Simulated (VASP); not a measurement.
Data:

```xyz
1
Lattice="0.0000 1.7883 1.7883 1.7883 0.0000 1.7883 1.7883 1.7883 0.0000" Properties=species:S:1:pos:R:3 pbc="T T T"
Cu     0.0000     0.0000     0.0000
```

Calculation: r2SCAN meta-GGA, VASP's PBE PAW potentials (set 64) (plane waves; VASP). Numerical set-up: 480 eV cut-off, 16×16×16 Γ-centred mesh, first-order Methfessel-Paxton smearing of 0.10 eV, potentials Cu.

Each row applies one change to this cell, which was relaxed at other settings and keeps the small stress of the first row; at a fixed cut-off the stress holds a Pulay part, so it need not integrate to ΔE exactly. Stress is in GPa, positive when the cell is compressed.

```tsv
change	ΔE (meV/atom)	σxx	σyy	σzz	largest shear component, with its sign (GPa)	largest force (eV/Å)
none	0.0	0.46	0.46	0.46	0.00	0.000
biaxial strain of +1.5 % in the yz plane	[?]	[?]	[?]	[?]	[?]	[?]
uniaxial strain of -2.0 % along z	4.1	3.86	3.86	4.47	0.00	0.000
biaxial strain of +4.0 % in the yz plane	29.3	-9.10	-10.63	-10.63	0.00	0.000
uniaxial strain of +2.0 % along x	1.4	-3.26	-2.27	-2.27	0.00	0.000
uniaxial strain of +3.0 % along z	4.0	-3.55	-3.55	-5.25	0.00	0.000
uniaxial strain of -1.0 % along y	1.4	2.13	2.39	2.13	0.00	0.000
isotropic strain of +4.0 %	[?]	[?]	[?]	[?]	[?]	[?]
```

Some entries are withheld; supply them.

- biaxial strain of +1.5 % in the yz plane, ΔE (meV/atom): 3.1
- biaxial strain of +1.5 % in the yz plane, σxx: -3.99
- biaxial strain of +1.5 % in the yz plane, σyy: -4.16
- biaxial strain of +1.5 % in the yz plane, σzz: -4.16
- biaxial strain of +1.5 % in the yz plane, largest shear component, with its sign (GPa): 0.00
- biaxial strain of +1.5 % in the yz plane, largest force (eV/Å): 0.000
- isotropic strain of +4.0 %, ΔE (meV/atom): 64.3
- isotropic strain of +4.0 %, σxx: -13.89
- isotropic strain of +4.0 %, σyy: -13.89
- isotropic strain of +4.0 %, σzz: -13.89
- isotropic strain of +4.0 %, largest shear component, with its sign (GPa): 0.00
- isotropic strain of +4.0 %, largest force (eV/Å): 0.000

Failed runs are left out, and for metals the shear rows, which the mesh's noise covers. The same noise blurs the small differences between σxx, σyy and σzz at the smaller uniaxial and biaxial strains, so they give no reliable tetragonal shear constant.

The compound is Cu in the fcc structure.
